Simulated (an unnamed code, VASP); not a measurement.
# HfO2 (amorphous HfO2) in two plane-wave programs, part 3 of 3

One calculation is typed for both programs; each brings its own data sets. How far apart do they land? Of the first pair: The cell is taken from a series of runs on this material, whose earlier steps may have relaxed, scaled, displaced or heated it; both programs get it as it stands.

VASP 6.6.1 and the unnamed code.

So far. Step 6 (VASP: single point, PBE, start cell, pair 2): The run ends at a pressure of -8.38 GPa, with forces up to 0.47 eV/Å.

## Step 9: VASP: single point, PBE, start cell, pair 3

Level of this step: PBE; plane waves and PAW (Hf_pv, O) (VASP).

The same cell, functional and mesh now go to VASP, with its own data sets.

The input, INCAR:

```
SYSTEM = HfO2
PREC = Accurate
ENCUT = 520
EDIFF = 1E-06
NELM = 120
ISMEAR = 0
SIGMA = 0.01
LREAL = Auto
ALGO = Normal
GGA = PE
NBANDS = 288
LASPH = .TRUE.
LORBIT = 11
LWAVE = .FALSE.
LCHARG = .FALSE.
ISIF = 2
GGA_COMPAT = .FALSE.
EFERMI = MIDGAP
NCORE = 2
```

The input, POSCAR:

```
HfO2
1.0
    9.1104900000     -0.1917300000     -0.0416300000
   -0.1917300000      9.4455200000      0.2018800000
   -0.0416300000      0.2018800000      9.2451600000
Hf O
22 44
Direct
    0.7453283376      0.0586041321      0.3980349736
    0.1878878692      0.6417310419      0.4014283267
    0.9164088101      0.0061266183      0.9982859417
    0.7047738155      0.2879757497      0.0893876568
    0.5978988516      0.9129399391      0.1156265780
    0.8541104864      0.2278941018      0.7295438217
    0.3330169412      0.1117503657      0.0317467011
    0.0062699225      0.5609566166      0.7295184827
    0.0006666168      0.9161423361      0.6250597000
    0.1483157261      0.0431312311      0.3281140673
    0.4976747467      0.5538855874      0.0063492441
    0.3264049555      0.7467146857      0.7072177742
    0.4253099699      0.0982976966      0.6230028810
    0.5944051438      0.4272831348      0.6605602463
    0.4348849343      0.3157802194      0.3475931784
    0.1396274760      0.4270156113      0.1321888188
    0.6049623132      0.6636179267      0.3931693334
    0.9104898419      0.3755437140      0.3772664753
    0.6788259972      0.8130788761      0.7385502428
    0.1781854321      0.7794398193      0.0676099223
    0.2616660629      0.3412430763      0.7729885698
    0.8562586603      0.6088896670      0.1079400900
    0.6114220641      0.6954508268      0.1348982481
    0.3816901226      0.9036197063      0.0704549206
    0.3245492005      0.1551407572      0.2463874251
    0.7271705358      0.2594236326      0.2988374097
    0.9128282841      0.4010434712      0.1518349477
    0.2342366513      0.5498216179      0.7348875826
    0.4845276403      0.9044512822      0.6671577626
    0.5510703505      0.1259468439      0.0546031556
    0.3905334516      0.6771761567      0.4760057787
    0.7160980672      0.9044816337      0.9317323238
    0.6261717840      0.8751414561      0.3372785300
    0.8727222577      0.2118601231      0.5166336879
    0.2020714160      0.8236980212      0.8489549209
    0.9523881748      0.8021358230      0.0535537232
    0.0212729183      0.5542309325      0.9474900868
    0.4677662609      0.4249050352      0.8338409807
    0.8083298234      0.4405249459      0.7018718545
    0.2193443369      0.0331398655      0.5376046525
    0.7952271801      0.5784947571      0.3169462493
    0.1970513002      0.8372485658      0.2884514173
    0.9571475728      0.9695331453      0.4154408038
    0.8318081131      0.2013716224      0.9457246028
    0.6279648397      0.2219132104      0.6994949073
    0.5325233705      0.1283651496      0.4404850313
    0.5041949912      0.6981736431      0.8384000215
    0.7895163540      0.0317042128      0.1754071449
    0.2968230410      0.6010336973      0.0640681243
    0.1282239801      0.7497837097      0.5819663077
    0.2345406472      0.3083817512      0.9933746760
    0.0695776491      0.6151548901      0.2124148255
    0.7121553707      0.4893364097      0.9912061872
    0.1215000134      0.0242621872      0.0858243660
    0.0489695912      0.3366713724      0.7467443925
    0.3696966271      0.3110864902      0.5830605776
    0.7695686203      0.9618755525      0.6059769334
    0.0677562681      0.2550285224      0.2977704588
    0.5087484522      0.3838001594      0.1528148374
    0.3317591441      0.1369734784      0.8149517074
    0.0323769139      0.5077015229      0.5003107645
    0.9781938431      0.0457713455      0.7866799374
    0.2741697821      0.4551181381      0.3137462671
    0.5742603200      0.4498632437      0.4453668801
    0.6531616595      0.6541008532      0.5984148722
    0.8927420206      0.7476687921      0.7318451465
```

The input, KPOINTS:

```
Automatic mesh
0
Gamma
1 1 1
0 0 0
```

Potentials, in the order of the species: Hf_pv and O (PBE family, release 64).

Run with:

```sh
mpirun -np 8 vasp_gam
```

Numbers of over 12 decimals in the logs are rounded to 6 here.

Log:

```text
[... set-up lines as in an earlier step ...]
 entering main loop
       N       E                     dE             d eps       ncg     rms          rms(c)
DAV:   1     0.468097443740E+04    0.46810E+04   -0.31580E+05   576   0.177E+03
DAV:   2    -0.388922156849E+03   -0.50699E+04   -0.48936E+04   712   0.488E+02
DAV:   3    -0.773019386984E+03   -0.38410E+03   -0.38164E+03   656   0.120E+02
DAV:   4    -0.782105976153E+03   -0.90866E+01   -0.90493E+01   672   0.196E+01
[...]
DAV:  16    -0.660567892501E+03   -0.73109E-05   -0.90640E-06   584   0.670E-03    0.997E-03
DAV:  17    -0.660567895095E+03   -0.25940E-05   -0.46806E-06   560   0.507E-03    0.855E-03
DAV:  18    -0.660567895073E+03    0.22017E-07   -0.70346E-07   416   0.205E-03
   1 F= -.66056790E+03 E0= -.66056790E+03  d E =0.000000E+00
```

From OUTCAR (step 9):

```text
  Total       58.3066687     58.1690960     59.4578096     -0.3336709     -1.7612491     -2.1595196
  in kB      117.5282692    117.2509651    119.8486145     -0.6725777     -3.5501352     -4.3529258
  external PRESSURE =     118.2092829 kB  Pullay stress =       0.0000000 kB

 POSITION                                       TOTAL-FORCE (eV/Angst)
 -----------------------------------------------------------------------------------
      6.76250      0.49100      3.66070        -0.018449     -0.029034     -0.000779
      1.57200      6.10650      3.83300        -0.094304     -0.085078     -0.040594
      8.30620      0.08370      9.19240         0.148231      0.161394     -0.090168
      6.36190      2.60300      0.85520        -0.009725      0.019849     -0.236415
      5.26730      8.53190      1.22840        -0.072682      0.036122      0.122177
      7.70730      2.13610      6.75520        -0.064788     -0.344414      0.059712
      3.01120      0.99810      0.30220        -0.205607      0.087079     -0.121393
     -0.08080      5.44460      6.85750        -0.098170      0.203187     -0.300799
     -0.19560      8.77950      5.96370         0.325805      0.094474      0.005801
      1.32930      0.44520      3.03600        -0.092162      0.095015     -0.238243
      4.42760      5.13760      0.14980        -0.025729     -0.050828      0.064867
      2.80110      7.13330      6.67550         0.303441      0.002684     -0.555463
      3.83000      0.97270      5.76190        -0.011756      0.015188      0.182490
      5.30590      4.05530      6.16850        -0.258169      0.443775     -0.064216
[...]
-----------------------------------------------------------------------------------
    total drift:                                0.012188      0.020836     -0.006502

  FREE ENERGIE OF THE ION-ELECTRON SYSTEM (eV)
  ---------------------------------------------------
  free  energy   TOTEN  =      -660.5678950726 eV

  energy  without entropy=     -660.5678950726  energy(sigma->0) =     -660.56789507

[... 1 further part left out ...]
```

The run ends at a pressure of 11.82 GPa, with forces up to 0.69 eV/Å.

## Step 10: Differences

What differs besides the data sets and the points named for the pairs above, as far as they apply: the data sets hold 836 valence electrons in the unnamed code (on its PAW soft_1 files) and 484 in VASP. Total energies have different zeros and are not compared.

Forces on 8 of the 66 atoms, those with the largest forces and the largest differences (eV/Å; atoms numbered as in POSCAR):

| atom | unnamed code x, y, z | VASP x, y, z |
| --- | --- | --- |
| Hf12 | 0.337, 0.053, -0.578 | 0.303, 0.003, -0.555 |
| Hf16 | 0.005, -0.295, -0.122 | -0.031, -0.167, -0.085 |
| Hf17 | -0.215, 0.176, -0.670 | -0.180, 0.107, -0.581 |
| Hf22 | -0.365, 0.568, -0.237 | -0.226, 0.429, -0.197 |
| O35 | -0.541, 0.561, 0.083 | -0.482, 0.476, 0.118 |
| O43 | -0.354, -0.334, -0.395 | -0.300, -0.267, -0.333 |
| O45 | -0.237, -0.648, 0.193 | -0.205, -0.563, 0.159 |
| O53 | 0.202, -0.026, -0.730 | 0.136, -0.006, -0.589 |

The forces differ by 46 meV/Å r.m.s., which is 22.8 % of the r.m.s. force of 0.201 eV/Å (both taken over all components).

## Step 11: Results

```yaml
r_m_s_force_difference_single_point_pbe_pair_1: 43 meV/Å
difference_in_pressure_single_point_pbe_pair_1: 2.9 GPa
r_m_s_force_difference_single_point_pbe_start_cell_pair_2: 41 meV/Å
r_m_s_force_difference_single_point_pbe_start_cell_pair_3: 23 % of the r.m.s. force
```

What this shows: The r.m.s. force difference is 23 % of the r.m.s. force (single point, PBE, start cell, pair 3), beyond the 3 % picked in this series as the mark of a large difference. The data sets hold unlike numbers of valence electrons (836 in the unnamed code and 484 in VASP), so part of the differences may come from the potentials. By the marks of this series, far apart in the single point, PBE, pair 1 pair: the r.m.s. force difference, 43 meV/Å and the difference in pressure, 2.9 GPa. What causes the difference of the single point, PBE, pair 1 pair stays open here. What causes the difference of the single point, PBE, start cell, pair 2 pair stays open here. What causes the difference of the single point, PBE, start cell, pair 3 pair stays open here. 2 further pairs of this series are not shown here. Such differences can come from data sets, numerical settings and the points named under the comparisons, not from the functional's error against experiment.

[Lines on the potential files, build, host, timing and source positions are cut from VASP's logs without a mark.]

[Logs are printed without paths, hosts, clocks, repeated set-up lines and the standing remarks that a program may print on its own settings, such as how far it seeks lower states.]

[Hosts, paths, dates, database ids (printed as entryN), source tags and the programs' standing remarks are cut or masked in the printed files.]

[VASP runs that did not converge can be left out without a line of their own.]
